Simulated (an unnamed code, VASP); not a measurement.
# HC10 (zigzag C ribbon N=10 H edges): VASP beside the unnamed code, part 2 of 3

One calculation is typed for both programs; each brings its own data sets. How far apart do they land? Of the first pair: The structure shown is the start of the unnamed-code relaxation below; VASP solves that cell, so the two are compared at the walk's first step.

VASP 6.6.1 and the unnamed code.

So far: Set-up; the unnamed code: relaxation, PBE.

## 3. VASP: single point, PBE, start cell, pair 1

Level of this step: PBE, spin-polarised from an antiferromagnetic start; plane waves and PAW (H, C) (VASP).

The same cell, functional, mesh and smearing now go to VASP, with its own data sets.

Lines of VASP's logs that name or quote its potential files are left out.

Input file INCAR:

```
SYSTEM = HC10
PREC = Accurate
ENCUT = 520
EDIFF = 1E-06
NELM = 200
ISMEAR = -1
SIGMA = 0.05
LREAL = .FALSE.
ALGO = Normal
GGA = PE
NBANDS = 74
ISPIN = 2
MAGMOM = -0 0 0.06 -0.01 0.01 -0 0 -0 0 -0.01 0.01 -0.06 -0.02 0.03 -0.01 0.01 -0 0 -0.01 0.01 -0.03 0.02
LORBIT = 11
LWAVE = .FALSE.
LCHARG = .FALSE.
ISIF = 2
LASPH = .TRUE.
GGA_COMPAT = .FALSE.
KPAR = 4
```

Input file POSCAR:

```
HC10
1.0
   29.0200000000      0.0000000000      0.0000000000
    0.0000000000      7.0000000000      0.0000000000
    0.0000000000      0.0000000000      2.4595120000
H C
2 20
Direct
    0.1206064783      0.5000000000      0.0000000000
    0.8793935217      0.5000000000      0.0000000000
    0.1574776017      0.5000000000      0.0000000000
    0.2553411440      0.5000000000      0.0000000000
    0.3042729152      0.5000000000      0.0000000000
    0.4021364576      0.5000000000      0.0000000000
    0.4510682288      0.5000000000      0.0000000000
    0.5489317712      0.5000000000      0.0000000000
    0.5978635424      0.5000000000      0.0000000000
    0.6957270848      0.5000000000      0.0000000000
    0.7446588560      0.5000000000      0.0000000000
    0.8425223983      0.5000000000      0.0000000000
    0.1819434873      0.5000000000      0.5000000000
    0.2308752584      0.5000000000      0.5000000000
    0.3287388008      0.5000000000      0.5000000000
    0.3776705720      0.5000000000      0.5000000000
    0.4755341144      0.5000000000      0.5000000000
    0.5244658856      0.5000000000      0.5000000000
    0.6223294280      0.5000000000      0.5000000000
    0.6712611992      0.5000000000      0.5000000000
    0.7691247416      0.5000000000      0.5000000000
    0.8180565127      0.5000000000      0.5000000000
```

Input file KPOINTS:

```
Automatic mesh
0
Gamma
1 1 33
0 0 0
```

The projector-augmented-wave data sets are H and C (PBE family, release 64).

The run is started by

```console
$ mpirun -np 4 vasp_std
```

Numbers of over 12 decimals in the logs are rounded to 6 here.

Log:

```text
[banner, memory and clock lines left out]
running    4 mpi-ranks, on    1 nodes
 distrk:  each k-point on    1 cores,    4 groups
 distr:  one band on    1 cores,    1 groups

 POSCAR found type information on POSCAR H C
 POSCAR found :  2 types and      22 ions
|                                                                             |
|               ----> ADVICE to this user running VASP <----                  |
|                                                                             |
|     You have a (more or less) 'large supercell' and for larger cells it     |
|     might be more efficient to use real-space projection operators.         |
|     Therefore, try LREAL= Auto in the INCAR file.                           |
|     Mind: For very accurate calculation, you might also keep the            |
|     reciprocal projection scheme (i.e. LREAL=.FALSE.).                      |
|                                                                             |

 LDA part: xc-table for (Slater+PW92), standard interpolation
 POSCAR, INCAR and KPOINTS ok, starting setup
 FFT: planning ... GRIDC
 FFT: planning ... GRID_SOFT
 FFT: planning ... GRID
 WAVECAR not read
 entering main loop
       N       E                     dE             d eps       ncg     rms          rms(c)
DAV:   1     0.535795525393E+03    0.53580E+03   -0.33561E+04  5064   0.900E+02
DAV:   2    -0.129736586475E+03   -0.66553E+03   -0.61962E+03  6952   0.225E+02
DAV:   3    -0.203151610402E+03   -0.73415E+02   -0.72520E+02  6440   0.739E+01
DAV:   4    -0.205000716712E+03   -0.18491E+01   -0.18431E+01  6904   0.141E+01
DAV:   5    -0.205044852006E+03   -0.44135E-01   -0.44077E-01  7072   0.197E+00    0.207E+01
DAV:   6    -0.194704371308E+03    0.10340E+02   -0.90196E+00  6366   0.816E+00    0.121E+01
DAV:   7    -0.190777077913E+03    0.39273E+01   -0.11324E+01  6320   0.929E+00    0.339E+00
DAV:   8    -0.190670559145E+03    0.10652E+00   -0.47786E-01  5822   0.228E+00    0.123E+00
DAV:   9    -0.190701793131E+03   -0.31234E-01   -0.65090E-02  5702   0.854E-01    0.371E-01
DAV:  10    -0.190701951176E+03   -0.15804E-03   -0.68117E-03  6040   0.354E-01    0.272E-01
DAV:  11    -0.190706426730E+03   -0.44756E-02   -0.76540E-03  5522   0.304E-01    0.196E-01
DAV:  12    -0.190709234521E+03   -0.28078E-02   -0.16028E-02  5234   0.343E-01    0.107E-01
DAV:  13    -0.190715424317E+03   -0.61898E-02   -0.36870E-03  5350   0.170E-01    0.767E-02
DAV:  14    -0.190727673056E+03   -0.12249E-01   -0.12248E-03  5746   0.110E-01    0.517E-02
[...]
DAV:  19    -0.190748206355E+03   -0.47614E-03   -0.27682E-05  5696   0.140E-02    0.463E-03
DAV:  20    -0.190748411396E+03   -0.20504E-03   -0.11394E-05  5480   0.893E-03    0.321E-03
DAV:  21    -0.190748446723E+03   -0.35327E-04   -0.75466E-07  4712   0.304E-03    0.226E-03
DAV:  22    -0.190748486391E+03   -0.39668E-04   -0.17549E-06  4904   0.382E-03    0.119E-03
DAV:  23    -0.190748504995E+03   -0.18604E-04   -0.88191E-07  4976   0.243E-03    0.107E-03
DAV:  24    -0.190748513381E+03   -0.83858E-05   -0.31544E-07  4472   0.147E-03    0.505E-04
DAV:  25    -0.190748518126E+03   -0.47457E-05   -0.46408E-07  4606   0.149E-03    0.413E-04
DAV:  26    -0.190748518415E+03   -0.28842E-06   -0.34304E-08  4680   0.530E-04
   1 F= -.19074852E+03 E0= -.19074752E+03  d E =-.199526E-02  mag=     0.0000
```

Hardware: 4 MPI ranks of Intel Xeon 6975P-C (Granite Rapids), shared host.

From OUTCAR (step 3):

```text
ion  position               nearest neighbor table
   1  0.121  0.500  0.000-   3 1.07
   2  0.879  0.500  0.000-  12 1.07
   3  0.157  0.500  0.000-   1 1.07  13 1.42  13 1.42
   4  0.255  0.500  0.000-  14 1.42  14 1.42   5 1.42
   5  0.304  0.500  0.000-  15 1.42  15 1.42   4 1.42
   6  0.402  0.500  0.000-  16 1.42  16 1.42   7 1.42
   7  0.451  0.500  0.000-  17 1.42  17 1.42   6 1.42
   8  0.549  0.500  0.000-  18 1.42  18 1.42   9 1.42
   9  0.598  0.500  0.000-  19 1.42  19 1.42   8 1.42
  10  0.696  0.500  0.000-  20 1.42  20 1.42  11 1.42
  11  0.745  0.500  0.000-  21 1.42  21 1.42  10 1.42
  12  0.843  0.500  0.000-   2 1.07  22 1.42  22 1.42
  13  0.182  0.500  0.500-   3 1.42   3 1.42  14 1.42
  14  0.231  0.500  0.500-   4 1.42   4 1.42  13 1.42
  15  0.329  0.500  0.500-   5 1.42   5 1.42  16 1.42
  16  0.378  0.500  0.500-   6 1.42   6 1.42  15 1.42
  17  0.476  0.500  0.500-   7 1.42   7 1.42  18 1.42
  18  0.524  0.500  0.500-   8 1.42   8 1.42  17 1.42
  19  0.622  0.500  0.500-   9 1.42   9 1.42  20 1.42
  20  0.671  0.500  0.500-  10 1.42  10 1.42  19 1.42
  21  0.769  0.500  0.500-  11 1.42  11 1.42  22 1.42
  22  0.818  0.500  0.500-  12 1.42  12 1.42  21 1.42

  LATTYP: Found a simple orthorhombic cell.
 ALAT       =     2.4595120000
 B/A-ratio  =     2.8460930461
 C/A-ratio  =    11.7990885997

 Subroutine GETGRP returns: Found  8 space group operations
 (whereof  8 operations were pure point group operations)

The static configuration has the point symmetry D_2h.

 Found     17 irreducible k-points:

   k-points           NKPTS =     17   k-points in BZ     NKDIM =     17   number of bands    NBANDS=     74

   dimension x,y,z NGX =   216 NGY =   54 NGZ =   18
   dimension x,y,z NGXF=   432 NGYF=  108 NGZF=   36

   ENCUT  =  520.0 eV  38.22 Ry    6.18 a.u.  53.96 13.02  4.57*2*pi/ulx,y,z

   NELECT =      82.0000    total number of electrons

 k-points in reciprocal lattice and weights: Automatic mesh
   0.00000000  0.00000000  0.00000000       0.030
   0.00000000  0.00000000  0.03030303       0.061
   0.00000000  0.00000000  0.06060606       0.061
   0.00000000  0.00000000  0.09090909       0.061
   0.00000000  0.00000000  0.12121212       0.061
   0.00000000  0.00000000  0.15151515       0.061
   0.00000000  0.00000000  0.18181818       0.061
   0.00000000  0.00000000  0.21212121       0.061
   0.00000000  0.00000000  0.24242424       0.061
[...]
0.00000000  0.00000000  0.45454545       0.061
   0.00000000  0.00000000  0.48484848       0.061

 average (electrostatic) potential at core
       1 -39.5787       2 -39.5787       3 -55.9534       4 -56.2379       5 -56.2392
       6 -56.2544       7 -56.2553       8 -56.2553       9 -56.2544      10 -56.2392
      11 -56.2379      12 -55.9534      13 -56.2075      14 -56.2027      15 -56.2495
      16 -56.2512      17 -56.2560      18 -56.2560      19 -56.2512      20 -56.2495
      21 -56.2027      22 -56.2075

 E-fermi :  -0.8589

 spin component 1
 k-point     1 :       0.0000    0.0000    0.0000
  band No.  band energies     occupation
    ...
     37      -4.1733      1.00000
     38      -4.0286      1.00000
     39      -4.0191      1.00000
     40      -3.9383      1.00000
     41      -3.4265      1.00000
     42       1.1097      0.00000
     43       1.7973      0.00000
     44       1.9064      0.00000
     45       2.0838      0.00000
     46       2.1864      0.00000
    ...

 k-point     2 :       0.0000    0.0000    0.0303
  band No.  band energies     occupation
    ...
     37      -4.2482      1.00000
     38      -4.0516      1.00000
     39      -4.0040      1.00000
     40      -4.0000      1.00000
     41      -3.4069      1.00000
     42       1.1055      0.00000
     43       1.7937      0.00000
     44       1.9271      0.00000
     45       2.1056      0.00000
     46       2.2084      0.00000
    ...

 k-point     3 :       0.0000    0.0000    0.0606
  band No.  band energies     occupation
    ...
     37      -4.4495      1.00000
     38      -4.1915      1.00000
     39      -4.1339      1.00000
     40      -3.9430      1.00000
     41      -3.3481      1.00000
     42       1.0916      0.00000
     43       1.7814      0.00000
     44       1.9890      0.00000
     45       2.1713      0.00000
     46       2.2743      0.00000
    ...

 k-point     4 :       0.0000    0.0000    0.0909
  band No.  band energies     occupation
    ...
     37      -4.6054      1.00000
     38      -4.4587      1.00000
     39      -4.2816      1.00000
     40      -3.8483      1.00000
     41      -3.2503      1.00000
     42       1.0644      0.00000
     43       1.7564      0.00000
     44       2.0917      0.00000
     45       2.2807      0.00000
     46       2.3839      0.00000
    ...

 k-point     5 :       0.0000    0.0000    0.1212
  band No.  band energies     occupation
    ...
     37      -4.6983      1.00000
     38      -4.4905      1.00000
     39      -4.4758      1.00000
     40      -3.7165      1.00000
     41      -3.1137      1.00000
     42       1.0179      0.00000
     43       1.7120      0.00000
     44       2.2347      0.00000
     45       2.4342      0.00000
     46       2.5371      0.00000
    ...

 k-point     6 :       0.0000    0.0000    0.1515
  band No.  band energies     occupation
    ...
     37      -4.9133      1.00000
     38      -4.7546      1.00000
     39      -4.3108      1.00000
     40      -3.5486      1.00000
     41      -2.9391      1.00000
     42       0.9439      0.00000
     43       1.6395      0.00000
     44       2.4173      0.00000
     45       2.5797      0.00000
     46       2.6319      0.00000
    ...

  Total        6.1642152      0.3173044      2.6460479      0.0000000     -0.0000000      0.0000000
  in kB       19.7671463      1.0175186      8.4852352      0.0000000     -0.0000000      0.0000000
  external PRESSURE =       9.7566334 kB  Pullay stress =       0.0000000 kB

  energy-cutoff  :      520.00
  volume of cell :      499.63
      direct lattice vectors                 reciprocal lattice vectors
    29.020000000  0.000000000  0.000000000     0.034458994  0.000000000  0.000000000
     0.000000000  7.000000000  0.000000000     0.000000000  0.142857143  0.000000000
     0.000000000  0.000000000  2.459512000     0.000000000  0.000000000  0.406584721

 POSITION                                       TOTAL-FORCE (eV/Angst)
 -----------------------------------------------------------------------------------
      3.50000      3.50000      0.00000        -0.724873     -0.000000      0.000000
     25.52000      3.50000      0.00000         0.724873     -0.000000      0.000000
      4.57000      3.50000      0.00000         1.588478     -0.000000      0.000000
      7.41000      3.50000      0.00000        -0.253816      0.000000      0.000000
      8.83000      3.50000      0.00000         0.182219     -0.000000      0.000000
     11.67000      3.50000      0.00000        -0.078841     -0.000000      0.000000
     13.09000      3.50000      0.00000         0.074574     -0.000000      0.000000
     15.93000      3.50000      0.00000        -0.074574     -0.000000      0.000000
     17.35000      3.50000      0.00000         0.078841     -0.000000     -0.000000
     20.19000      3.50000      0.00000        -0.182219     -0.000000      0.000000
     21.61000      3.50000      0.00000         0.253816     -0.000000     -0.000000
     24.45000      3.50000      0.00000        -1.588478      0.000000      0.000000
      5.28000      3.50000      1.22976        -1.530004     -0.000000      0.000000
      6.70000      3.50000      1.22976         0.551103     -0.000000     -0.000000
      9.54000      3.50000      1.22976        -0.116480     -0.000000     -0.000000
     10.96000      3.50000      1.22976         0.100334     -0.000000      0.000000
     13.80000      3.50000      1.22976        -0.069073      0.000000      0.000000
     15.22000      3.50000      1.22976         0.069073      0.000000     -0.000000
     18.06000      3.50000      1.22976        -0.100334      0.000000      0.000000
     19.48000      3.50000      1.22976         0.116480     -0.000000      0.000000
     22.32000      3.50000      1.22976        -0.551103     -0.000000      0.000000
     23.74000      3.50000      1.22976         1.530004     -0.000000      0.000000
 -----------------------------------------------------------------------------------
    total drift:                               -0.000000      0.000000      0.000000

  FREE ENERGIE OF THE ION-ELECTRON SYSTEM (eV)
  ---------------------------------------------------
  free  energy   TOTEN  =      -190.7485184147 eV

  energy  without entropy=     -190.7465231533  energy(sigma->0) =     -190.74752078

 total charge
# of ion       s       p       d       tot
------------------------------------------
    1        0.662   0.051   0.000   0.712
    2        0.662   0.051   0.000   0.712
    3        0.866   1.759   0.000   2.625
    4        0.865   1.793   0.000   2.658
    5        0.865   1.795   0.000   2.660
    6        0.865   1.794   0.000   2.659
    7        0.865   1.795   0.000   2.659
    8        0.865   1.795   0.000   2.659
    9        0.865   1.794   0.000   2.659
   10        0.865   1.795   0.000   2.660
   11        0.865   1.793   0.000   2.658
   12        0.866   1.759   0.000   2.625
   13        0.864   1.782   0.000   2.646
   14        0.865   1.796   0.000   2.661
   15        0.865   1.794   0.000   2.659
   16        0.865   1.795   0.000   2.659
   17        0.865   1.794   0.000   2.659
   18        0.865   1.794   0.000   2.659
   19        0.865   1.795   0.000   2.659
   20        0.865   1.794   0.000   2.659
   21        0.865   1.796   0.000   2.661
   22        0.864   1.782   0.000   2.646
--------------------------------------------------
tot         18.619  35.896   0.000  54.515

 magnetization (x)
# of ion       s       p       d       tot
------------------------------------------
    1       -0.005   0.003   0.000  -0.002
    2        0.005  -0.003   0.000   0.002
    3        0.008   0.142   0.000   0.151
    4       -0.002  -0.017   0.000  -0.019
    5        0.001   0.017   0.000   0.019
    6       -0.001  -0.007   0.000  -0.007
    7        0.000   0.007   0.000   0.007
    8       -0.000  -0.007   0.000  -0.007
    9        0.001   0.007   0.000   0.007
   10       -0.001  -0.017   0.000  -0.019
   11        0.002   0.017   0.000   0.019
   12       -0.008  -0.142   0.000  -0.151
   13       -0.004  -0.034   0.000  -0.038
   14        0.003   0.043   0.000   0.046
   15       -0.001  -0.010   0.000  -0.010
   16        0.001   0.009   0.000   0.010
   17       -0.000  -0.006   0.000  -0.006
   18        0.000   0.006   0.000   0.006
   19       -0.001  -0.009   0.000  -0.010
   20        0.001   0.010   0.000   0.010
   21       -0.003  -0.043   0.000  -0.046
   22        0.004   0.034   0.000   0.038
--------------------------------------------------
tot          0.000   0.000   0.000   0.000

[... 1 further part left out ...]
```

The gap is read on the k-mesh alone, so it is an upper bound where the band edges lie off the mesh.

## 4. Differences

Known differences besides the potentials themselves: VASP starts from the moments at which the unnamed code ended; the cutoff is 420 eV in the unnamed code and 520 eV in VASP. Total energies have different zeros and are not compared.

Forces on 7 of the 22 atoms, those with the largest forces and the largest differences (eV/Å; atoms numbered as in POSCAR):

| atom | unnamed code x, y, z | VASP x, y, z |
| --- | --- | --- |
| H1 | -0.710, 0.000, 0.000 | -0.725, 0.000, 0.000 |
| H2 | 0.710, 0.000, 0.000 | 0.725, 0.000, 0.000 |
| C3 | 1.620, 0.000, 0.000 | 1.588, 0.000, 0.000 |
| C12 | -1.620, 0.000, 0.000 | -1.588, 0.000, 0.000 |
| C13 | -1.534, 0.000, 0.000 | -1.530, 0.000, 0.000 |
| C21 | -0.552, 0.000, 0.000 | -0.551, 0.000, 0.000 |
| C22 | 1.534, 0.000, 0.000 | 1.530, 0.000, 0.000 |

The forces differ by 6.1 meV/Å r.m.s., which is 1.5 % of the r.m.s. force of 0.420 eV/Å (both taken over all components). Moments aren't recorded for both runs of this pair, so they may hold unlike magnetic states.

## 5. The unnamed code: relaxation, PBE

This run makes the geometry at which the two programs are then compared. The cell compared in this pair holds 500.68 Å³, against 499.63 Å³ for the pair before.

The structure compared here is the end of the unnamed-code relaxation.

This is the run of step 2 again, met here at its other cell.

(Continued in part 3 of 3.)

[Lines on the potential files, build, host, timing and source positions are cut from VASP's logs without a mark.]

[Logs are printed without paths, hosts, clocks, repeated set-up lines and the standing remarks that a program may print on its own settings, such as how far it seeks lower states.]

[Hosts, paths, dates, database ids (printed as entryN), source tags and the programs' standing remarks are cut or masked in the printed files.]

[VASP runs that did not converge can be left out without a line of their own.]
